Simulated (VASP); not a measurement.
Given:

```cif
data_Se2Zr
_chemical_formula_sum 'Zr1 Se2'
_space_group_name_H-M_alt 'P 1'
_space_group_IT_number 1
_cell_length_a 3.80419
_cell_length_b 3.80419
_cell_length_c 6.64440
_cell_angle_alpha 90.000
_cell_angle_beta 90.000
_cell_angle_gamma 120.000
loop_
_space_group_symop_operation_xyz
  'x, y, z'
loop_
_atom_site_label
_atom_site_type_symbol
_atom_site_fract_x
_atom_site_fract_y
_atom_site_fract_z
_atom_site_occupancy
Zr1 Zr 0.00000 0.00000 0.00000 1
Se1 Se 0.33333 0.66667 0.23783 1
Se2 Se 0.66667 0.33333 0.76217 1
```

Computed with PBE GGA, VASP's PBE PAW potentials (set 64) (plane waves; VASP). Settings: 480 eV cut-off, 6×6×4 Γ-centred mesh, Gaussian smearing of 0.050 eV, potentials Zr_sv Se.

Without a dispersion term in the relaxation, distances and binding between the weakly bound layers, chains or molecules are unreliable, and so is what depends on them.

Each relaxation starts from this cell; other phases were not tried.

**Question.** The cell is relaxed at 1 GPa. What happens?

**Answer.** The volume per atom goes from 27.76 to 26.01 Å³ (-6.3 %), and the cell becomes a = b = 3.7813 Å, c = 6.3016 Å, α = β = 90.00°, γ = 120.00°, space group P-3m1. The gap on the mesh goes from 0.39 to 0.29 eV.

**Question.** The cell is relaxed at 5 GPa. What happens?

**Answer.** The volume per atom goes from 27.76 to 23.19 Å³ (-16.4 %), and the cell becomes a = 3.6984 Å, b = 3.6984 Å, c = 5.8738 Å, α = 90.00°, β = 90.00°, γ = 120.00°, space group P-3m1. The gap on the mesh, 0.39 eV at the start, closes.

Failed runs are left out, and for metals the shear rows, which the mesh's noise covers.

The compound is ZrSe2 in the 1T layered structure.
